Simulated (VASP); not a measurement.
Computed with PBE GGA, VASP's PBE PAW potentials (set 64) (plane waves; VASP 6.6.1).

VASP ran on this input.

INCAR:
```
ALGO = Normal
EDIFF = 1E-6
ENCUT = 520
GGA = PE
ISIF = 2
ISMEAR = 0
LASPH = T
LCHARG = F
LREAL = F
LWAVE = F
NELM = 100
PREC = Single
SIGMA = 0.05
SYSTEM = Be2C
```

**KPOINTS**
```
K-points
0
G
  8 8 8
```

File POSCAR:
```
Be2C
1
    0.0000000000     2.1700000000     2.1700000000
    2.1700000000     0.0000000000     2.1700000000
    2.1700000000     2.1700000000     0.0000000000
Be C
2 1
Direct
  0.2500000000   0.2500000000   0.2500000000
  0.7500000000   0.7500000000   0.7500000000
  0.0000000000   0.0000000000   0.0000000000
```

POTCAR, in this order: Be C (PBE.64 set). Program: vasp_std.

**Question.** What will the output report for the number of irreducible k-points (NKPTS), number of bands (NBANDS), largest plane-wave count, number of space-group operations, FFT grid (NGX, NGY, NGZ)?

**Answer.** 
The number of irreducible k-points (NKPTS) is 29 and the number of bands (NBANDS) comes out as 8. The largest plane-wave count is 568 and the number of space-group operations is 48. The FFT grid (NGX, NGY, NGZ) is 24 × 24 × 24.

The compound is Be2C in the antifluorite structure. The cell was not relaxed at this level. The run is one of a series of settings (PREC = Single against the base run), some of them coarse on purpose.
